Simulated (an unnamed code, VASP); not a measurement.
## SbP: VASP beside the unnamed code

One calculation is typed for both programs; each brings its own data sets. How far apart do they land? The cell is generated by rule, not measured, and may not be a known phase. The cell is taken from a series of runs on this material, whose earlier steps may have relaxed, scaled, displaced or heated it; both programs get it as it stands.

Calculated with the unnamed code; plane waves, with VASP 6.6.1 beside it; PBEsol.

The structure was built from a prototype and need not be the compound's stable phase.

### 1. The starting structure

The structure is tetragonal, space group I4mm (No. 107). Conventional cell: a = 3.929 Å, b = 3.929 Å, c = 5.557 Å, α = 90.00°, β = 90.00°, γ = 90.00°. Nearest to Sb lie 6 P at 2.73 to 2.83 Å. P has 6 Sb at 2.73 to 2.83 Å nearest. Farther neighbours are not listed.

### 2. VASP: single point, PBEsol, pair 1

With cell and atoms fixed, the geometry can't cause a difference; cores, projectors, grids and the points listed under the comparison can.

Lines of VASP's logs that name or quote its potential files are left out.

INCAR reads:

```
SYSTEM = SbP
PREC = Accurate
ENCUT = 500
EDIFF = 1E-06
NELM = 120
ISMEAR = 1
SIGMA = 0.15
LREAL = .FALSE.
ALGO = Normal
GGA = PS
NBANDS = 11
LORBIT = 11
LWAVE = .FALSE.
LCHARG = .FALSE.
ISIF = 2
LASPH = .TRUE.
GGA_COMPAT = .FALSE.
```

POSCAR reads:

```
SbP
1.0
    0.0000000000      2.7784949752      2.7784949752
    2.7784949752      0.0000000000      2.7784949752
    2.7784949752      2.7784949752      0.0000000000
Sb P
1 1
Direct
    0.9981689100      0.0018310900      0.9981689100
    0.5071981415      0.4928018585      0.5071981415
```

KPOINTS reads:

```
Automatic mesh
0
Gamma
12 12 12
0 0 0
```

PAW data sets: Sb and P (PBE family, release 64).

The run is started by

```console
$ mpirun -np 1 vasp_std
```

Numbers of over 12 decimals in the logs are rounded to 6 here.

The program printed:

```text
[banner, memory and clock lines left out]
running    1 mpi-ranks, on    1 nodes
 distrk:  each k-point on    1 cores,    1 groups
 distr:  one band on    1 cores,    1 groups

 POSCAR found type information on POSCAR SbP
 POSCAR found :  2 types and       2 ions
|                                                                             |
|               ----> ADVICE to this user running VASP <----                  |
|                                                                             |
|     You enforced a specific xc type in the INCAR file but a different       |
|     [... a line on the potential file left out ...]
|     I HOPE YOU KNOW WHAT YOU ARE DOING!                                     |
|                                                                             |

 LDA part: xc-table for (Slater+PW92), standard interpolation
 POSCAR, INCAR and KPOINTS ok, starting setup
 FFT: planning ... GRIDC
 FFT: planning ... GRID_SOFT
 FFT: planning ... GRID
 WAVECAR not read
 entering main loop
       N       E                     dE             d eps       ncg     rms          rms(c)
DAV:   1     0.257558341638E+02    0.25756E+02   -0.38142E+03  3602   0.699E+02
DAV:   2    -0.885997877672E+01   -0.34616E+02   -0.33476E+02  4807   0.115E+02
DAV:   3    -0.103054727380E+02   -0.14455E+01   -0.14373E+01  4450   0.244E+01
DAV:   4    -0.103170481323E+02   -0.11575E-01   -0.11572E-01  4229   0.258E+00
DAV:   5    -0.103171567581E+02   -0.10863E-03   -0.10862E-03  4515   0.260E-01    0.421E+00
DAV:   6    -0.101753277487E+02    0.14183E+00   -0.52416E-01  3967   0.271E+00    0.256E+00
DAV:   7    -0.101718106134E+02    0.35171E-02   -0.56577E-02  4318   0.119E+00    0.109E+00
DAV:   8    -0.101702413346E+02    0.15693E-02   -0.55850E-03  3988   0.367E-01    0.160E-01
DAV:   9    -0.101700984748E+02    0.14286E-03   -0.10040E-03  4069   0.156E-01    0.573E-02
DAV:  10    -0.101701058584E+02   -0.73835E-05   -0.51985E-05  4305   0.498E-02    0.215E-02
DAV:  11    -0.101701068451E+02   -0.98673E-06   -0.10110E-05  4141   0.168E-02    0.549E-03
DAV:  12    -0.101701066744E+02    0.17065E-06   -0.58034E-07  2303   0.480E-03
   1 F= -.10170107E+02 E0= -.10169776E+02  d E =-.991927E-03
```

OUTCAR, selected parts (step 2):

```text
ion  position               nearest neighbor table
   1  0.998  0.002  0.998-   2 2.73   2 2.78   2 2.78   2 2.78   2 2.78   2 2.83
   2  0.507  0.493  0.507-   1 2.73   1 2.78   1 2.78   1 2.78   1 2.78   1 2.83

  LATTYP: Found a face centered cubic cell.
 ALAT       =     5.5569899504

 Subroutine GETGRP returns: Found  8 space group operations
 (whereof  8 operations were pure point group operations)

The static configuration has the point symmetry C_4v.

 Found    163 irreducible k-points:

   k-points           NKPTS =    163   k-points in BZ     NKDIM =    163   number of bands    NBANDS=     11

   dimension x,y,z NGX =    30 NGY =   30 NGZ =   30
   dimension x,y,z NGXF=    60 NGYF=   60 NGZF=   60

   ENCUT  =  500.0 eV  36.75 Ry    6.06 a.u.   7.16  7.16  7.16*2*pi/ulx,y,z

   NELECT =      10.0000    total number of electrons

 k-points in reciprocal lattice and weights: Automatic mesh
   0.00000000  0.00000000  0.00000000       0.001
   0.08333333  0.00000000  0.00000000       0.005
   0.16666667  0.00000000  0.00000000       0.005
   0.25000000  0.00000000  0.00000000       0.005
   0.33333333  0.00000000  0.00000000       0.005
   0.41666667  0.00000000  0.00000000       0.005
   0.50000000  0.00000000  0.00000000       0.002
   0.08333333  0.08333333  0.00000000       0.002
   0.08333333  0.00000000  0.08333333       0.001
[...]
-0.25000000  0.50000000  0.25000000       0.001
   0.25000000 -0.25000000  0.50000000       0.002

 average (electrostatic) potential at core
       1 -84.5931       2 -80.4739

 E-fermi :   8.3708

 k-point     1 :       0.0000    0.0000    0.0000
  band No.  band energies     occupation
      1      -5.8412      2.00000
      2       4.6752      2.00000
      3       6.2974      2.00000
      4       6.3149      2.00000
      5       6.3149      2.00000
      6      12.4449      0.00000
      7      12.4449      0.00000
      8      12.5190      0.00000
      9      13.2620      0.00000
     10      13.3223      0.00000
    ...

 k-point     2 :       0.0833    0.0000    0.0000
  band No.  band energies     occupation
      1      -5.7471      2.00000
      2       3.9423      2.00000
      3       6.3104      2.00000
      4       6.3223      2.00000
      5       6.8426      2.00000
      6      11.9034      0.00000
      7      11.9145      0.00000
      8      12.0755      0.00000
      9      13.3460      0.00000
     10      13.4837      0.00000
    ...

 k-point     3 :       0.1667    0.0000    0.0000
  band No.  band energies     occupation
      1      -5.4657      2.00000
      2       2.6539      2.00000
      3       6.3436      2.00000
      4       6.3562      2.00000
      5       7.5326      2.00000
      6      10.8898     -0.00000
      7      10.9093     -0.00000
      8      11.3208     -0.00000
      9      13.5564      0.00000
     10      13.9902      0.00000
    ...

  Total        0.0877934      0.0420787      0.0877934      0.0000000      0.0000000      0.0000000
  in kB        3.2787905      1.5714973      3.2787905      0.0000000      0.0000000      0.0000000
  external PRESSURE =       2.7096928 kB  Pullay stress =       0.0000000 kB

  energy-cutoff  :      500.00
  volume of cell :       42.90
      direct lattice vectors                 reciprocal lattice vectors
     0.000000000  2.778494975  2.778494975    -0.179953538  0.179953538  0.179953538
     2.778494975  0.000000000  2.778494975     0.179953538 -0.179953538  0.179953538
     2.778494975  2.778494975  0.000000000     0.179953538  0.179953538 -0.179953538

 POSITION                                       TOTAL-FORCE (eV/Angst)
 -----------------------------------------------------------------------------------
      2.77849      5.54681      2.77849         0.000000     -0.120912      0.000000
      2.77849      2.81849      2.77849         0.000000      0.120912      0.000000
 -----------------------------------------------------------------------------------
    total drift:                               -0.000000      0.000108     -0.000000

  FREE ENERGIE OF THE ION-ELECTRON SYSTEM (eV)
  ---------------------------------------------------
  free  energy   TOTEN  =       -10.1701066744 eV

  energy  without entropy=      -10.1691147479  energy(sigma->0) =      -10.16977603

 total charge
# of ion       s       p       d       tot
------------------------------------------
    1        1.235   1.053   0.066   2.354
    2        1.086   1.338   0.000   2.424
--------------------------------------------------
tot          2.321   2.391   0.066   4.778

[... 3 further parts left out ...]
```

The run ends at a pressure of 0.27 GPa, with forces up to 0.12 eV/Å.

### 3. The unnamed code: single point, PBEsol, pair 1

Unnamed-code runs on norm-conserving files, of PseudoDojo where its log says so.

The same cell, functional, mesh and smearing now go to the unnamed code, which takes its cutoff from its data sets.

input.yaml reads:

```yaml
crystal:
  lattice:
    - [0.0, 2.7784949752, 2.7784949752]
    - [2.7784949752, 0.0, 2.7784949752]
    - [2.7784949752, 2.7784949752, 0.0]
  atoms:
    - { symbol: Sb, position: [-0.00183109, 0.00183109, -0.00183109] }
    - { symbol: P, position: [0.5071981415, 0.4928018585, 0.5071981415] }
kpoints:
  mp_grid: { grid: [12, 12, 12] }
hamiltonian:
  xc: pbesol
  pseudopotentials: { kind: nc }
scf:
  occupations: { method: methfessel_paxton, width: 0.15 }
output:
  forces: true
  stress: true
  eigenvalues: true
```

The run is started by

```console
$ dft run input.yaml --threads 4 --pin off --max-ram 7168MiB --backend cpu --events-out ev --progress --plain --runs-dir out
```

The program printed:

```text
Engine: dft, aarch64-unknown-linux-gnu
Pseudopotentials: kind: nc
Pseudopotential: Sb, nc, valence charge 15, recommended cutoff 1088.45545 eV (normal), Sb.nc.paw (PseudoDojo's, or run here from an input of PseudoDojo's: the run reads no file of this project's for it)
Pseudopotential: P, nc, valence charge 5, recommended cutoff 598.650497 eV (normal), P.nc.paw (PseudoDojo's, or run here from an input of PseudoDojo's: the run reads no file of this project's for it)
Functional definition: PBEsol
  exchange = pbesol_x
  correlation = pbesol_c
Crystal: 2 atoms, lattice volume = 42.900 Å³
Basis set: ecut = 1088.45545 eV, 3479 PW (Γ), exchange–correlation on 90×90×90 points (8 copies of the dense FFT grid, shifted against one another)
Bands: 14, of which v1, the nominal top of the filled ones, is band 10 counted from 1 (9 counted from 0)
Symmetry: 8 space group operations
Space group: I4mm (ITA 107), of the structure as read, at distance tolerance 3.5e-5 Å
k-points: 163 of 1728 (time reversal used)
Non-local potential: Sb, projectors of the file, l = 0: 2, l = 1: 2, l = 2: 2, l = 3: 2
Non-local potential: P, projectors of the file, l = 0: 2, l = 1: 2, l = 2: 2
Initial density: superposition of atomic densities (chi_scale 0.1, normalization cell, long waves kept (reshape's long-wave potential 0.00 eV rms))
Initial wavefunctions: pseudopotential atomic-orbital guess
Functional: x = pbesol(κ = 0.804, μ = 0.123457), c = pbesol(β = 0.046)
SCF iter   1: F=—  HF=-2658.065906 eV  |F-HF|=—  |Δ(HF+E_count)|=         —  Δρ=2.56e-2  dr2=4.54e-1  ethr=3.10e-3  ⟨swp⟩=6.3  Hψ=14013  notcnv=0
preconditioner: auto → Kerker (q_TF=auto, 2.402 Å⁻¹)  [metal: Δε(μ)=0.012 eV  Ē_g=9.719 eV  σ=0.150 eV  W_gap=0.07  n_scr=14 (ndim 8)  ℏωp=17.9 eV  f_vac=0.000  D(μ)=0.73/eV (n_scr^D=0)]
SCF iter   2: F=—  HF=-2657.977187 eV  |F-HF|=—  |Δ(HF+E_count)|=   8.87e-2  S|Δr|=    0.00e0  Δρ=1.44e-2  dr2=1.22e-1  ethr=2.27e-3  ⟨swp⟩=1.1  Hψ=3606  notcnv=0
SCF iter   3: F=—  HF=-2657.950608 eV  |F-HF|=—  |Δ(HF+E_count)|=   2.66e-2  S|Δr|=    0.00e0  Δρ=2.74e-3  dr2=2.55e-3  ethr=6.10e-4  ⟨swp⟩=2.1  Hψ=3162  notcnv=0
SCF iter   4: F=—  HF=-2657.951261 eV  |F-HF|=—  |Δ(HF+E_count)|=   6.54e-4  S|Δr|=    0.00e0  Δρ=4.69e-4  dr2=1.15e-4  ethr=1.28e-5  ⟨swp⟩=2.3  Hψ=3337  notcnv=0
SCF iter   5: F=—  HF=-2657.951287 eV  |F-HF|=—  |Δ(HF+E_count)|=   2.56e-5  S|Δr|=    0.00e0  Δρ=1.86e-4  dr2=9.67e-6  ethr=5.75e-7  ⟨swp⟩=2.6  Hψ=3878  notcnv=0
SCF iter   6: F=—  HF=-2657.951298 eV  |F-HF|=—  |Δ(HF+E_count)|=   1.09e-5  S|Δr|=    0.00e0  Δρ=5.03e-5  dr2=7.73e-7  ethr=4.83e-8  ⟨swp⟩=2.6  Hψ=3647  notcnv=0
SCF iter   7: F=-2657.951298 eV  HF=-2657.951298 eV  |F-HF|=3.18e-8  |Δ(HF+E_count)|=   4.00e-8  S|Δr|=    0.00e0  Δρ=1.41e-5  dr2=4.78e-8  ethr=5.00e-10  ⟨swp⟩=7.0  Hψ=12024  notcnv=0
SCF 1 converged in 7 iterations: F = -2657.951298 eV  dr2 = 4.78e-8
SCF converged after 7 iterations
Stability not checked: this state was not tested for a lower state beside it, because cold or Methfessel-Paxton smearing, or corrected tetrahedra, fill the levels in a way that the test cannot read (fill_not_monotonic; see scf.lower_state_search)
Free energy (F): -2657.951298 eV
Harris-Foulkes:  -2657.951298 eV  (|F-HF|=3.18e-8)
Internal energy: -2657.950304 eV  (E = F + TS)
E sigma→0 (E₀):  -2657.951049 eV
Entropy (-TS):   -0.000994 eV (-0.497 meV/atom)
Fermi energy:    11.099206 eV
Step filling:    the computed levels leave a gap of 0.0011 eV = 0.0 smearing widths at the electron count; against every level under it full and every level over it empty, smearing changes F+E_penalty+E_count by -0.856 meV and its σ→0 estimate by -0.608 meV
--- Per-component energies (eV) ---
  E_band       = -130.448997
  E_kinetic    = 1519.770487
  E_local      = -1142.025704  (includes V_loc(G=0)·N_el)
  E_nonlocal   = -1273.495195
  E_hartree    = 601.776868
  E_xc         = -667.250153
  E_vxc        = -438.248220  (∫ρ·V_xc dr)
  E_ewald      = -1696.726607
  E_smearing   = -0.000994  (= −TS)
  E_closure    = -0.000000  (closes the sum)
  Σ components = -2657.951298   (vs F -2657.951298, Δ=0.00e0)
--- Forces (eV/Å), atoms counted from 1 ---
  atom   1  Sb     0.00000000    -0.12510375     0.00000000
  atom   2  P      0.00000000     0.12512186     0.00000000
  max |Σ_I F_I| component: 1.81e-5 eV/Å
--- Stress (GPa, compression-positive) ---
        0.167813       0.000000       0.000000
        0.000000      -0.001493       0.000000
        0.000000       0.000000       0.167813
  P = ⅓ Tr σ = 0.1114 GPa (1.114 kbar)
--- Band table (eV; the first three rows and the last of 163) ---
  k-point 0: bands = [... 6 lower, 7.3825, 9.0330, 9.0504, 9.0504, 15.1706, 15.1706, 15.2410, 16.0270]
  k-point 1: bands = [... 6 lower, 6.6581, 9.0462, 9.0580, 9.5701, 14.6306, 14.6414, 14.8004, 16.1068]
  k-point 2: bands = [... 6 lower, 5.3762, 9.0799, 9.0923, 10.2557, 13.6177, 13.6369, 14.0457, 16.3156]
  k-point 162: bands = [... 6 lower, 3.5267, 4.2488, 6.7404, 6.7404, 12.8271, 17.2842, 17.2842, 18.8799]
```

It took 5.7 s on 4 threads of Arm Neoverse V2, shared host.

The run ends at a pressure of 0.11 GPa, with forces up to 0.13 eV/Å.

### 4. Differences

Known differences besides the potentials themselves: the data sets hold 20 valence electrons in the unnamed code (on norm-conserving files, of PseudoDojo where its log says so) and 10 in VASP; the cutoff is 1088.46 eV in the unnamed code and 500 eV in VASP. Total energies have different zeros and are not compared.

The two programs side by side:

```
      quantity  unnamed  VASP  difference
pressure (GPa)    0.11  0.27       -0.16
```

Forces (eV/Å; atoms numbered as in POSCAR):

```
atom       unnamed x, y, z          VASP x, y, z
 Sb1  0.000, -0.125, 0.000  0.000, -0.121, 0.000
  P2   0.000, 0.125, 0.000   0.000, 0.121, 0.000
```

The forces differ by 2.4 meV/Å r.m.s., which is 3.5 % of the r.m.s. force of 0.070 eV/Å (both taken over all components).

### 5. The unnamed code: single point, PBEsol, pair 2

A single point takes one fixed geometry, so differences don't come from the geometry; what else differs is listed under the comparison.

The cell is taken from a series of runs on this material, whose earlier steps may have relaxed, scaled, displaced or heated it; both programs get it as it stands.

input.yaml, the sections that differ from step 3:

```yaml
crystal:
  lattice:
    - [0.0, 2.7784949752, 2.7784949752]
    - [2.7784949752, 0.0, 2.7784949752]
    - [2.7784949752, 2.7784949752, 0.0]
  atoms:
    - { symbol: Sb, position: [-0.0036621801, 0.0036621801, -0.0036621801] }
    - { symbol: P, position: [0.514396283, 0.485603717, 0.514396283] }
# kpoints, hamiltonian, scf, output: as in step 3
```

The program printed:

```text
[...]
Crystal: 2 atoms, lattice volume = 42.900 Å³
Basis set: ecut = 1088.45545 eV, 3479 PW (Γ), exchange–correlation on 90×90×90 points (8 copies of the dense FFT grid, shifted against one another)
Bands: 14, of which v1, the nominal top of the filled ones, is band 10 counted from 1 (9 counted from 0)
Symmetry: 8 space group operations
[...]
--- Band table (eV; the first three rows and the last of 163) ---
  k-point 0: bands = [... 6 lower, 7.3910, 8.9980, 9.0651, 9.0651, 15.0178, 15.0178, 15.2631, 16.0355]
  k-point 1: bands = [... 6 lower, 6.6644, 9.0250, 9.0718, 9.5700, 14.5538, 14.5845, 14.8136, 16.1022]
  k-point 2: bands = [... 6 lower, 5.3811, 9.0550, 9.1034, 10.2508, 13.5903, 13.6655, 14.0329, 16.3121]
  k-point 162: bands = [... 6 lower, 3.3028, 4.4553, 6.7409, 6.7409, 12.8294, 17.2927, 17.2927, 18.9018]
[key lines of the parts left out:]
SCF converged after 7 iterations
Free energy (F): -2657.959601 eV
Fermi energy:    11.128115 eV
P = ⅓ Tr σ = 0.4393 GPa (4.393 kbar)
```

It took 5.9 s on 4 threads of Arm Neoverse V2, shared host.

The run ends at a pressure of 0.44 GPa, with forces up to 0.19 eV/Å.

### 6. VASP: single point, PBEsol, pair 2

The same cell, functional, mesh and smearing now go to VASP, with its own data sets.

INCAR is that of step 2.

POSCAR reads:

```
SbP
1.0
    0.0000000000      2.7784949752      2.7784949752
    2.7784949752      0.0000000000      2.7784949752
    2.7784949752      2.7784949752      0.0000000000
Sb P
1 1
Direct
    0.9963378199      0.0036621801      0.9963378199
    0.5143962830      0.4856037170      0.5143962830
```

KPOINTS is that of step 2.

The run is started by

```console
$ mpirun -np 1 vasp_std
```

The program printed:

```text
[banner, memory and clock lines left out]
running    1 mpi-ranks, on    1 nodes
[...]
[... a notice as in an earlier step ...]

 LDA part: xc-table for (Slater+PW92), standard interpolation
 POSCAR, INCAR and KPOINTS ok, starting setup
[...]
entering main loop
       N       E                     dE             d eps       ncg     rms          rms(c)
DAV:   1     0.257871034451E+02    0.25787E+02   -0.38149E+03  3602   0.699E+02
DAV:   2    -0.886019345752E+01   -0.34647E+02   -0.33511E+02  4817   0.115E+02
DAV:   3    -0.103128901293E+02   -0.14527E+01   -0.14448E+01  4428   0.245E+01
DAV:   4    -0.103246019356E+02   -0.11712E-01   -0.11709E-01  4194   0.259E+00
[...]
DAV:  10    -0.101780801317E+02   -0.77426E-05   -0.49026E-05  4305   0.477E-02    0.217E-02
DAV:  11    -0.101780810051E+02   -0.87339E-06   -0.10751E-05  4126   0.167E-02    0.501E-03
DAV:  12    -0.101780808532E+02    0.15183E-06   -0.67124E-07  2291   0.522E-03
   1 F= -.10178081E+02 E0= -.10178091E+02  d E =0.313861E-04
```

OUTCAR, selected parts (step 6):

```text
  Total        0.2033880      0.0814164      0.2033880     -0.0000000      0.0000000     -0.0000000
  in kB        7.5958627      3.0406306      7.5958627     -0.0000000      0.0000000     -0.0000000
  external PRESSURE =       6.0774520 kB  Pullay stress =       0.0000000 kB

 POSITION                                       TOTAL-FORCE (eV/Angst)
 -----------------------------------------------------------------------------------
      2.77849      5.53664      2.77849         0.000000     -0.181427      0.000000
      2.77849      2.85849      2.77849         0.000000      0.181427      0.000000
 -----------------------------------------------------------------------------------
    total drift:                               -0.000000      0.000218     -0.000000

  FREE ENERGIE OF THE ION-ELECTRON SYSTEM (eV)
  ---------------------------------------------------
  free  energy   TOTEN  =       -10.1780808532 eV

  energy  without entropy=      -10.1781122393  energy(sigma->0) =      -10.17809132

[... 2 parts as in an earlier step ...]

[... 1 further part left out ...]
[key lines of the parts left out:]
E-fermi :   8.4006
```

The run ends at a pressure of 0.61 GPa, with forces up to 0.18 eV/Å.

### 7. Differences

What differs besides the data sets and the points named for the pairs above, as far as they apply: the data sets hold 20 valence electrons in the unnamed code (on norm-conserving files, of PseudoDojo where its log says so) and 10 in VASP. Total energies have different zeros and are not compared.

Both answers:

```
      quantity  unnamed  VASP  difference
pressure (GPa)    0.44  0.61       -0.17
```

Forces (eV/Å; atoms numbered as in POSCAR):

```
atom       unnamed x, y, z          VASP x, y, z
 Sb1  0.000, -0.191, 0.000  0.000, -0.181, 0.000
  P2   0.000, 0.191, 0.000   0.000, 0.181, 0.000
```

The forces differ by 5.5 meV/Å r.m.s., which is 5.2 % of the r.m.s. force of 0.105 eV/Å (both taken over all components).

(Part 1 of 2 ends here.)

[Lines on the potential files, build, host, timing and source positions are cut from VASP's logs without a mark.]

[Logs are printed without paths, hosts, clocks, repeated set-up lines and the standing remarks that a program may print on its own settings, such as how far it seeks lower states.]

[Hosts, paths, dates, database ids (printed as entryN), source tags and the programs' standing remarks are cut or masked in the printed files.]

[VASP runs that did not converge can be left out without a line of their own.]
